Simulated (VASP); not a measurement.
Here is the system:

```xyz
5
Lattice="3.8023 0.0000 0.0000 0.0000 3.8023 0.0000 0.0000 0.0000 3.8023" Properties=species:S:1:pos:R:3 pbc="T T T"
Sr     0.0000     0.0000     0.0000
Ti     1.9012     1.9012     1.9012
O      1.9012     0.0000     1.9012
O      0.0000     1.9012     1.9012
O      1.9012     1.9012     0.0000
```

Calculation: LDA (Ceperley-Alder, Perdew-Zunger), VASP's LDA PAW potentials (set 64) (plane waves; VASP 6.6.1). Settings: 620 eV cut-off, 6×6×6 Γ-centred mesh, Gaussian smearing of 0.050 eV, potentials Sr_sv Ti_sv O.

Energy and stress use the plane-wave basis of the starting cell.

Problem. The ions, cell shape and volume at an external pressure of 20.0 GPa are relaxed. Which structure does the run end with?

Solution. 
```xyz
5
Lattice="3.7552 0.0000 0.0000 0.0000 3.7552 0.0000 0.0000 0.0000 3.7552" Properties=species:S:1:pos:R:3 pbc="T T T"
Sr     0.0000     0.0000     0.0000
Ti     1.8776     1.8776     1.8776
O      1.8776     0.0000     1.8776
O      0.0000     1.8776     1.8776
O      1.8776     1.8776     0.0000
```
Space group Pm-3m (221), at a tolerance of 0.03 Å.

Problem. How do energy and volume change from the first to the last step?

Solution. The energy (σ→0) changes by +37.1 meV/atom and the volume by -3.7 %, in 3 ionic steps.

```csv
step,E(σ→0) (eV),max force (eV/Å),pressure (GPa),volume (Å³)
1,-44.1042,0.000,9.93,54.97
2,-43.3089,0.000,40.58,49.66
3,-43.9186,0.000,19.83,52.95
```

The compound is SrTiO3 in the cubic perovskite structure, the ideal cubic form; at ambient pressure the compound is cubic at room temperature and distorts to a tetragonal form at low temperature. This run relaxes it under an external pressure of 20 GPa. Symmetry was kept, so distortions that lower it aren't found.
